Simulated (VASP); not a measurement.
Method: PBE GGA, VASP's PBE PAW potentials (set 64) (plane waves; VASP).

The input files of a VASP run:

### INCAR
```
SYSTEM = C
PREC = Accurate; ENCUT = 520; LREAL = F
LASPH = T; NELECT = 8.5
EDIFF = 1E-6; NELM = 100; ALGO = Normal
ISMEAR = 0; SIGMA = 0.05
GGA = PE
ISIF = 2
LWAVE = F; LCHARG = F
```

**POSCAR**
```
C
1
    0.0000000000     1.7835000000     1.7835000000
    1.7835000000     0.0000000000     1.7835000000
    1.7835000000     1.7835000000     0.0000000000
C
2
Direct
  0.0000000000   0.0000000000   0.0000000000
  0.2500000000   0.2500000000   0.2500000000
```

File KPOINTS:
```
Automatic mesh
0
Gamma
11 11 11
0 0 0
```

POTCAR, in this order: C (PBE.64 set). Program: vasp_std.

The cell is charged (half an electron more than neutral diamond's 8), with a uniform compensating background. Its energy and pressure depend on the convention for the average potential, so they aren't those of neutral diamond.

Q: What does the run give for the energy per atom (σ→0), pressure, band gap (on the k-mesh)?

A: 
| Quantity | Result |
|---|---|
| energy per atom (σ→0) | -5.361 eV/atom |
| band gap (on the k-mesh) | none (metal, semimetal or under 0.01 eV) |
| pressure | 123.92 GPa |

File OSZICAR:
```
...
DAV:   6    -0.109089715230E+02    0.79728E+00   -0.91690E-01   944   0.753E+00    0.344E+00
DAV:   7    -0.107224939701E+02    0.18648E+00   -0.44661E-01  1160   0.550E+00    0.103E+00
DAV:   8    -0.107230885692E+02   -0.59460E-03   -0.50515E-03  1128   0.714E-01    0.148E-01
DAV:   9    -0.107224135991E+02    0.67497E-03   -0.18886E-03   928   0.355E-01    0.195E-02
DAV:  10    -0.107224218372E+02   -0.82381E-05   -0.13995E-05  1104   0.489E-02    0.129E-02
DAV:  11    -0.107224207253E+02    0.11120E-05   -0.29958E-06   912   0.158E-02    0.841E-04
DAV:  12    -0.107224206666E+02    0.58631E-07   -0.27101E-08   448   0.183E-03
   1 F= -.10722421E+02 E0= -.10721899E+02  d E =-.104406E-02
```

The compound is C in the diamond structure. The extra charge fills conduction states, so "none" for the band gap means a doped insulator, not that diamond is a metal. The cell was not relaxed at this level. The run is one of a series of settings (NELECT = 8.5 against the base run), some of them coarse on purpose.
